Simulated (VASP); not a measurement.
# SnGeSe2 (P4/mmm) in VASP: further runs

SnGeSe2 is run at these levels: r2SCAN; tasks: single point.

Program: VASP 6.6.1. These are calculated values, not measurements. Logs are shortened: lines on timing, memory, paths and dates and some standing lists are left out, and cuts for length are marked.

### Step 1. The cell of the first run

Symmetry: P4/mmm, No. 123, tetragonal system. Conventional cell: a = 4.118 Å, b = 4.118 Å, c = 5.842 Å, α = 90.00°, β = 90.00°, γ = 90.00°. Within 3.8 Å of Ge (site symmetry 4/mmm) lie 6 Se at 2.91 to 2.92 Å. Se (site symmetry 4/mmm) has 4 Sn at 2.91 Å and 2 Ge at 2.92 Å within 3.8 Å. Se (site symmetry 4/mmm) has 4 Ge at 2.91 Å and 2 Sn at 2.92 Å within 3.8 Å. Sn (site symmetry 4/mmm) has 6 Se at 2.91 to 2.92 Å within 3.8 Å.

### Step 2. Single point, r2SCAN

Input file POSCAR:

```
SnGeSe2
1.0
    4.1184177199      0.0000000000      0.0000000000
    0.0000000000      4.1184177199      0.0000000000
    0.0000000000      0.0000000000      5.8424223506
Ge Se Sn
1 2 1
Direct
    0.0000000000      0.0000000000      0.0000000000
    0.0000000000      0.0000000000      0.5000000000
    0.5000000000      0.5000000000      0.0000000000
    0.5000000000      0.5000000000      0.5000000000
```

Input file INCAR.step1:

```
SYSTEM = SnGeSe2
  ALGO = Normal
  EDIFF = 1E-5
  ENCUT = 550
  GGA = PE
  GGA_COMPAT = .FALSE.
  ISMEAR = -1
  LASPH = .TRUE.
  LCHARG = .FALSE.
  LREAL = .FALSE.
  LWAVE = .TRUE.
  NBANDS = 28
  NELM = 120
  PREC = Accurate
  SIGMA = 0.02
```

Input file INCAR.step2:

```
SYSTEM = SnGeSe2
  ALGO = Normal
  EDIFF = 1E-6
  ENCUT = 550
  GGA_COMPAT = .FALSE.
  ISIF = 2
  ISMEAR = -1
  ISTART = 1
  LASPH = .TRUE.
  LCHARG = .FALSE.
  LMIXTAU = .TRUE.
  LREAL = .FALSE.
  LWAVE = .FALSE.
  METAGGA = R2SCAN
  NBANDS = 28
  NELM = 120
  PREC = Accurate
  SIGMA = 0.02
```

Input file KPOINTS:

```
k-points
0
G
  4 4 4
  0 0 0
```

Potentials or basis: VASP PAW PBE potentials, release 64 (Ge_d, Se, Sn_d).

On the command line:

```console
$ cat potpaw_PBE.64/Ge_d/POTCAR potpaw_PBE.64/Se/POTCAR potpaw_PBE.64/Sn_d/POTCAR > POTCAR
$ cp INCAR.step1 INCAR
$ mpirun -np 1 vasp_std > vasp.out
$ cp INCAR.step2 INCAR
$ mpirun -np 1 vasp_std > vasp.out
```

OUTCAR:

```text
SYSTEM = SnGeSe2
   EDIFF = 1E-6
   ENCUT = 550
   ISIF = 2
   ISMEAR = -1
   ISTART = 1
   LASPH = .TRUE.
   LREAL = .FALSE.
   METAGGA = R2SCAN
   NELM = 120
   PREC = Accurate

 ion  position               nearest neighbor table
   1  0.000  0.000  0.000-
   2  0.000  0.000  0.500-   4 2.91   4 2.91   4 2.91   4 2.91
   3  0.500  0.500  0.000-   4 2.92   4 2.92
   4  0.500  0.500  0.500-   2 2.91   2 2.91   2 2.91   2 2.91   3 2.92   3 2.92

  LATTYP: Found a simple tetragonal cell.
 ALAT       =     4.1184177199
 C/A-ratio  =     1.4186084919

  Lattice vectors:

 A1 = (   4.1184177199,   0.0000000000,   0.0000000000)
 A2 = (   0.0000000000,   4.1184177199,   0.0000000000)
 A3 = (   0.0000000000,   0.0000000000,   5.8424223506)

Analysis of symmetry for initial positions (statically):
=====================================================================
 Subroutine PRICEL returns:
 Original cell was already a primitive cell.

 Routine SETGRP: Setting up the symmetry group for a
 simple tetragonal supercell.

 Subroutine GETGRP returns: Found 16 space group operations
 (whereof 16 operations were pure point group operations)
 out of a pool of 16 trial point group operations.

The static configuration has the point symmetry D_4h.

Analysis of symmetry for dynamics (positions and initial velocities):
=====================================================================
 Subroutine PRICEL returns:
 Original cell was already a primitive cell.

 Routine SETGRP: Setting up the symmetry group for a
 simple tetragonal supercell.

 Subroutine GETGRP returns: Found 16 space group operations
 (whereof 16 operations were pure point group operations)
 out of a pool of 16 trial point group operations.

The dynamic configuration has the point symmetry D_4h.

 Subroutine INISYM returns: Found 16 space group operations
 (whereof 16 operations are pure point group operations),
 and found     1 'primitive' translations

----------------------------------------------------------------------------------------

                                     Primitive cell

  volume of cell :      99.0955

[... 77 lines left out ...]
   ISTART =      1    job   : 0-new  1-cont  2-samecut
   ICHARG =      0    charge: 1-file 2-atom 10-const
   ISPIN  =      1    spin polarized calculation?
   LNONCOLLINEAR =      F non collinear calculations
   LSORBIT =      F    spin-orbit coupling
   LASPH  =      T    aspherical Exc in radial PAW
   ENCUT  =  550.0 eV  40.42 Ry    6.36 a.u.   7.88  7.88 11.17*2*pi/ulx,y,z
   NELM   =    120;   NELMIN=  2; NELMDL=  0     # of ELM steps
   EDIFF  = 0.1E-05   stopping-criterion for ELM
   LREAL  =      F    real-space projection
   EDIFFG = 0.1E-04   stopping-criterion for IOM
   NSW    =      0    number of steps for IOM
   IBRION =     -1    ionic relax: 0-MD 1-quasi-New 2-CG
   NFREE  =      0    steps in history (QN), initial steepest desc. (CG)
   ISIF   =      2    stress and relaxation
   ISYM   =      2    0-nonsym 1-usesym 2-fastsym
   POTIM  = 0.5000    time-step for ionic-motion
   TEBEG  =    0.0;   TEEND  =   0.0 temperature during run
   PSTRESS=    0.0 pullay stress
   NELECT =      40.0000    total number of electrons
   NUPDOWN=      -1.0000    fix difference up-down
   EMIN   =  10.00;   EMAX   =-10.00  energy-range for DOS
   EFERMI =   0.00;   METHOD = LEGACY
   ISMEAR =    -1;   SIGMA  =   0.02  broadening in eV -4-tet -1-fermi 0-gaus
   EFERMI_NEDOS =   21; number of points for ismear=-14 and -15
   IALGO  =     38    algorithm
   IMIX   =      4    mixing-type and parameters
     AMIX     =   0.40;   BMIX     =  1.00
     AMIX_MAG =   1.60;   BMIX_MAG =  1.00
  volume/ion in A,a.u.               =      24.77       167.18
  Fermi-wavevector in a.u.,A,eV,Ry     =   1.209884  2.286348 19.916457  1.463818
  Thomas-Fermi vector in A             =   2.345447
   LORBIT       =      0    0 simple, 1 ext, 2 COOP (PROOUT), +10 PAW based schemes
   METAGGA = R2SCAN    functional components
   LHFCALC =     F    Hartree Fock is set to
   AEXX    =    0.0000 exact exchange contribution
   IVDW    =     0    specifies the selected vdW correction
   LEPSILON=     F    determine dielectric tensor
   LRPA    =     F    only Hartree local field effects (RPA)
 non-spin polarized calculation
  energy-cutoff  :      550.00
  volume of cell :       99.10
 maximum number of plane-waves:      2920
 NGX is ok and might be reduce to    32
   NGX = 15   NGY = 15   NGZ = 23

 number of electron      40.0000012 magnetization

 Free energy of the ion-electron system (eV)
  ---------------------------------------------------
  ext. energy  EPLUGINS =         0.00000000
  ---------------------------------------------------
  free energy    TOTEN  =       -68.22167890 eV

  energy without entropy =      -68.21998687  energy(sigma->0) =      -68.22083289

 E-fermi :   5.4447     XC(G=0): -10.4809

 val. band max:        5.4374334730   @ k =   0.5000   0.0000   0.5000
 cond. band min:       5.4520138728   @ k =   0.5000   0.0000   0.5000
 fundamental gap:      0.0145803998
 Fermi energy:         5.4447236910

 k-point     1 :       0.0000    0.0000    0.0000
  band No.  band energies     occupation
      1     -20.6420      2.00000
      2     -20.6316      2.00000
      3     -20.6316      2.00000
      4     -20.6309      2.00000
      5     -20.6289      2.00000
      6     -17.1087      2.00000
[... 547 lines left out ...]
     27      12.4920      0.00000
     28      12.4920      0.00000

------------------------ aborting loop because EDIFF is reached ----------------------------------------

  FORCE on cell =-STRESS in cart. coord.  units (eV):
  Direction    XX          YY          ZZ          XY          YZ          ZX
  --------------------------------------------------------------------------------------
  -------------------------------------------------------------------------------------
  Total       -0.0320601     -0.0320601     -0.4751945      0.0000000      0.0000000      0.0000000
  in kB       -0.5183477     -0.5183477     -7.6829547      0.0000000      0.0000000      0.0000000
  external PRESSURE =      -2.9065500 kB  Pullay stress =       0.0000000 kB

 VOLUME and BASIS-vectors are now :
 -----------------------------------------------------------------------------
  energy-cutoff  :      550.00
  volume of cell :       99.10
      direct lattice vectors                 reciprocal lattice vectors
     4.118417720  0.000000000  0.000000000     0.242811698  0.000000000  0.000000000
     0.000000000  4.118417720  0.000000000     0.000000000  0.242811698  0.000000000
     0.000000000  0.000000000  5.842422351     0.000000000  0.000000000  0.171161881

 POSITION                                       TOTAL-FORCE (eV/Angst)
 -----------------------------------------------------------------------------------
      0.00000      0.00000      0.00000         0.000000      0.000000      0.000000
      0.00000      0.00000      2.92121         0.000000      0.000000      0.000000
      2.05921      2.05921      0.00000         0.000000      0.000000      0.000000
      2.05921      2.05921      2.92121         0.000000      0.000000      0.000000
 -----------------------------------------------------------------------------------
    total drift:                                0.000000      0.000000     -0.000000

  FREE ENERGIE OF THE ION-ELECTRON SYSTEM (eV)
  ---------------------------------------------------
  free  energy   TOTEN  =       -68.2216789046 eV

  energy  without entropy=      -68.2199868692  energy(sigma->0) =      -68.22083289
```

OSZICAR.step1:

```text
N       E                     dE             d eps       ncg     rms          rms(c)
DAV:   1     0.364598847589E+03    0.36460E+03   -0.19870E+04  1176   0.255E+03
DAV:   2     0.441596579598E+02   -0.32044E+03   -0.30854E+03  1024   0.678E+02
DAV:   3    -0.137929675017E+02   -0.57953E+02   -0.57247E+02  1192   0.174E+02
DAV:   4    -0.167586398156E+02   -0.29657E+01   -0.29464E+01  1192   0.432E+01
DAV:   5    -0.168200592849E+02   -0.61419E-01   -0.61412E-01  1156   0.701E+00    0.441E+00
DAV:   6    -0.165514641696E+02    0.26860E+00   -0.65739E-01  1336   0.433E+00    0.266E+00
DAV:   7    -0.165529970262E+02   -0.15329E-02   -0.14455E-01  1284   0.162E+00    0.121E+00
DAV:   8    -0.165557322459E+02   -0.27352E-02   -0.15792E-02  1212   0.992E-01    0.126E-01
DAV:   9    -0.165556207406E+02    0.11151E-03   -0.21091E-03  1256   0.372E-01    0.612E-02
DAV:  10    -0.165557312609E+02   -0.11052E-03   -0.24597E-04   996   0.875E-02    0.265E-02
DAV:  11    -0.165557511148E+02   -0.19854E-04   -0.58403E-05  1076   0.612E-02    0.734E-03
DAV:  12    -0.165557503043E+02    0.81056E-06   -0.53329E-06   588   0.137E-02
   1 F= -.16555750E+02 E0= -.16554891E+02  d E =-.171944E-02
```

It took 5.4 min on 1 thread of Intel Xeon 8259CL, shared host; peak memory 0.26 GiB.

What came out:

```
Free energy            : -68.2217 eV
Pressure               : -0.3 GPa
Band gap on the k mesh : 0.01 eV
```

Caveat: the PAW data sets were made with another functional, which shifts forces and pressure a little; spin-orbit coupling is left out, which moves the levels of the heavy elements. A k mesh can miss the band edges.

### Step 3. Single point, r2SCAN

POSCAR is that of step 2.

Input file INCAR.step1:

```
PREC     = Accurate       # precision mode
ENCUT    = 550            # plane-wave cutoff, eV
ISMEAR   = -1             # smearing method
SIGMA    = 0.02           # smearing width, eV
LREAL    = F              # projectors in reciprocal space
LASPH    = T              # aspherical terms in the spheres
NELM     = 120            # most SCF steps
NBANDS   = 28             # bands
GGA      = PE             # functional
ALGO     = Normal         # electronic algorithm
EDIFF    = 1E-5           # SCF threshold, eV
LWAVE    = T              # write WAVECAR
LCHARG   = F              # write CHGCAR
GGA_COMPAT= F
```

Input file INCAR.step2:

```
PREC     = Accurate       # precision mode
ENCUT    = 550            # plane-wave cutoff, eV
EDIFF    = 1E-6           # SCF threshold, eV
ISMEAR   = -1             # smearing method
SIGMA    = 0.02           # smearing width, eV
LREAL    = F              # projectors in reciprocal space
LASPH    = T              # aspherical terms in the spheres
NELM     = 120            # most SCF steps
ALGO     = Normal         # electronic algorithm
ISIF     = 2              # what is computed and relaxed
LWAVE    = F              # write WAVECAR
LCHARG   = F              # write CHGCAR
METAGGA  = R2SCAN         # meta-GGA
LMIXTAU  = T            
NBANDS   = 28             # bands
ISTART   = 1            
GGA_COMPAT= F
```

Input file KPOINTS:

```
regular mesh
0
Gamma
  4 4 4
```

Potentials or basis: VASP PAW PBE potentials, release 64 (Ge_d, Se, Sn_d).

On the command line:

```console
$ cat potpaw_PBE.64/Ge_d/POTCAR potpaw_PBE.64/Se/POTCAR potpaw_PBE.64/Sn_d/POTCAR > POTCAR
$ cp INCAR.step1 INCAR
$ mpirun -np 1 vasp_std > vasp.out
$ cp INCAR.step2 INCAR
$ mpirun -np 1 vasp_std > vasp.out
```

OUTCAR:

```text
PREC = Accurate
   ENCUT = 550
   EDIFF = 1E-6
   ISMEAR = -1
   LREAL = F
   LASPH = T
   NELM = 120
   ISIF = 2
   METAGGA = R2SCAN
   ISTART = 1

 ion  position               nearest neighbor table
   1  0.000  0.000  0.000-
   2  0.000  0.000  0.500-   4 2.91   4 2.91   4 2.91   4 2.91
   3  0.500  0.500  0.000-   4 2.92   4 2.92
   4  0.500  0.500  0.500-   2 2.91   2 2.91   2 2.91   2 2.91   3 2.92   3 2.92

  LATTYP: Found a simple tetragonal cell.
 ALAT       =     4.1184177199
 C/A-ratio  =     1.4186084919

  Lattice vectors:

 A1 = (   4.1184177199,   0.0000000000,   0.0000000000)
 A2 = (   0.0000000000,   4.1184177199,   0.0000000000)
 A3 = (   0.0000000000,   0.0000000000,   5.8424223506)

Analysis of symmetry for initial positions (statically):
=====================================================================
 Subroutine PRICEL returns:
 Original cell was already a primitive cell.

 Routine SETGRP: Setting up the symmetry group for a
 simple tetragonal supercell.

 Subroutine GETGRP returns: Found 16 space group operations
 (whereof 16 operations were pure point group operations)
[... 160 lines left out ...]

 E-fermi :   5.4447     XC(G=0): -10.4809

 val. band max:        5.4374334730   @ k =   0.5000   0.0000   0.5000
 cond. band min:       5.4520138728   @ k =   0.5000   0.0000   0.5000
 fundamental gap:      0.0145803998
 Fermi energy:         5.4447236910

 k-point     1 :       0.0000    0.0000    0.0000
  band No.  band energies     occupation
      1     -20.6420      2.00000
      2     -20.6316      2.00000
      3     -20.6316      2.00000
      4     -20.6309      2.00000
      5     -20.6289      2.00000
      6     -17.1087      2.00000
[... 547 lines left out ...]
     27      12.4920      0.00000
     28      12.4920      0.00000

------------------------ aborting loop because EDIFF is reached ----------------------------------------

  FORCE on cell =-STRESS in cart. coord.  units (eV):
  Direction    XX          YY          ZZ          XY          YZ          ZX
  --------------------------------------------------------------------------------------
  -------------------------------------------------------------------------------------
  Total       -0.0320601     -0.0320601     -0.4751945      0.0000000      0.0000000      0.0000000
  in kB       -0.5183477     -0.5183477     -7.6829547      0.0000000      0.0000000      0.0000000
  external PRESSURE =      -2.9065500 kB  Pullay stress =       0.0000000 kB

 VOLUME and BASIS-vectors are now :
 -----------------------------------------------------------------------------
  energy-cutoff  :      550.00
  volume of cell :       99.10
      direct lattice vectors                 reciprocal lattice vectors
     4.118417720  0.000000000  0.000000000     0.242811698  0.000000000  0.000000000
     0.000000000  4.118417720  0.000000000     0.000000000  0.242811698  0.000000000
     0.000000000  0.000000000  5.842422351     0.000000000  0.000000000  0.171161881

 POSITION                                       TOTAL-FORCE (eV/Angst)
 -----------------------------------------------------------------------------------
      0.00000      0.00000      0.00000         0.000000      0.000000      0.000000
      0.00000      0.00000      2.92121         0.000000      0.000000      0.000000
      2.05921      2.05921      0.00000         0.000000      0.000000      0.000000
      2.05921      2.05921      2.92121         0.000000      0.000000      0.000000
 -----------------------------------------------------------------------------------
    total drift:                                0.000000      0.000000     -0.000000

  FREE ENERGIE OF THE ION-ELECTRON SYSTEM (eV)
  ---------------------------------------------------
  free  energy   TOTEN  =       -68.2216789046 eV

  energy  without entropy=      -68.2199868692  energy(sigma->0) =      -68.22083289
```

OUTCAR.step1:

```text
PREC = Accurate
   ENCUT = 550
   ISMEAR = -1
   LREAL = F
   LASPH = T
[... 777 lines left out ...]
      0.00000      0.00000      0.00000         0.000000      0.000000      0.000000
      0.00000      0.00000      2.92121         0.000000      0.000000      0.000000
      2.05921      2.05921      0.00000         0.000000      0.000000      0.000000
      2.05921      2.05921      2.92121         0.000000      0.000000      0.000000
 -----------------------------------------------------------------------------------
    total drift:                                0.000000      0.000000     -0.000000

  FREE ENERGIE OF THE ION-ELECTRON SYSTEM (eV)
  ---------------------------------------------------
  free  energy   TOTEN  =       -16.5557503043 eV

  energy  without entropy=      -16.5540308656  energy(sigma->0) =      -16.55489058
```

Wall time 4.5 min (1 thread of Intel Xeon 8259CL, shared host); peak memory 0.26 GiB.

Results:

```
Free energy            : -68.2217 eV
Pressure               : -0.3 GPa
Band gap on the k mesh : 0.01 eV
```

Caveat: the PAW data sets were made with another functional, which shifts forces and pressure a little; spin-orbit coupling is left out, which moves the levels of the heavy elements. A k mesh can miss the band edges.

### Step 4. Single point, r2SCAN, collinear spin, zero start

POSCAR is that of step 3.

Input file INCAR.step1:

```
PREC = Accurate ; ENCUT = 550
ISMEAR = -1 ; SIGMA = 0.02
LREAL = False ; LASPH = True
NELM = 200 ; ISPIN = 2
MAGMOM = 0 0 0 0 ; NBANDS = 32
GGA = PE ; ALGO = Normal
EDIFF = 1E-5 ; LWAVE = True
LCHARG = False ; GGA_COMPAT = False
```

Input file INCAR.step2:

```
PREC = Accurate ; ENCUT = 550
EDIFF = 1E-6 ; ISMEAR = -1
SIGMA = 0.02 ; LREAL = False
LASPH = True ; NELM = 200
ALGO = Normal ; ISIF = 2
LWAVE = False ; LCHARG = False
ISPIN = 2 ; MAGMOM = 0 0 0 0
LORBIT = 11 ; METAGGA = R2SCAN
LMIXTAU = True ; NBANDS = 32
ISTART = 1 ; GGA_COMPAT = False
```

KPOINTS is that of step 3.

On the command line:

```console
$ cat potpaw_PBE.64/Ge_d/POTCAR potpaw_PBE.64/Se/POTCAR potpaw_PBE.64/Sn_d/POTCAR > POTCAR
$ cp INCAR.step1 INCAR
$ mpirun -np 1 vasp_std > vasp.out
$ cp INCAR.step2 INCAR
$ mpirun -np 1 vasp_std > vasp.out
```

Wall time 11 min (1 thread of Intel Xeon 8259CL, shared host); peak memory 0.33 GiB.

It converged, with:

* Free energy: -68.2217 eV
* Pressure: -0.3 GPa
* Band gap on the k mesh: 0.01 eV
* Net moment: 0.00 μB per cell
* Valence electrons inside the program's atomic spheres: Ge 12.02; Se 3.85, 3.83; Sn 12.09

Stress tensor (GPa, compression positive):
```
-0.07  0.00  0.00
 0.00 -0.07  0.00
 0.00  0.00 -0.79
```

Levels at points of the mesh, in eV from the valence-band top:
Spin up:
```
           k point  band 17  band 18  band 19  band 20  band 21  band 22  band 23  band 24
(0.00, 0.00, 0.00)    -4.29    -2.65    -2.65    -2.62     3.15     4.04     4.06     4.06
(0.50, 0.00, 0.00)    -2.62    -2.41    -1.30    -0.64     1.02     1.24     1.38     1.81
(0.50, 0.50, 0.00)    -4.30    -4.30    -4.27    -4.26     3.15     3.15     4.90     5.40
(0.00, 0.00, 0.50)    -3.44    -3.44    -2.50    -1.91     1.88     2.53     4.05     4.14
(0.50, 0.00, 0.50)    -2.35    -2.25    -0.39     0.00     0.01     0.55     0.78     1.07
(0.50, 0.50, 0.50)    -5.32    -5.32    -1.47    -0.80     0.87     1.74     5.14     5.14
```
Spin down:
```
           k point  band 18  band 19  band 20  band 21  band 22  band 23
(0.00, 0.00, 0.00)    -2.65    -2.65    -2.62     3.15     4.04     4.06
(0.50, 0.00, 0.00)    -2.41    -1.30    -0.64     1.02     1.24     1.38
(0.50, 0.50, 0.00)    -4.30    -4.27    -4.26     3.15     3.15     4.90
(0.00, 0.00, 0.50)    -3.44    -2.50    -1.91     1.88     2.53     4.05
(0.50, 0.00, 0.50)    -2.25    -0.39     0.00     0.01     0.55     0.78
(0.50, 0.50, 0.50)    -5.32    -1.47    -0.80     0.87     1.74     5.14
```

Caveat: the PAW data sets were made with another functional, which shifts forces and pressure a little; spin-orbit coupling is left out, which moves the levels of the heavy elements. A k mesh can miss the band edges.
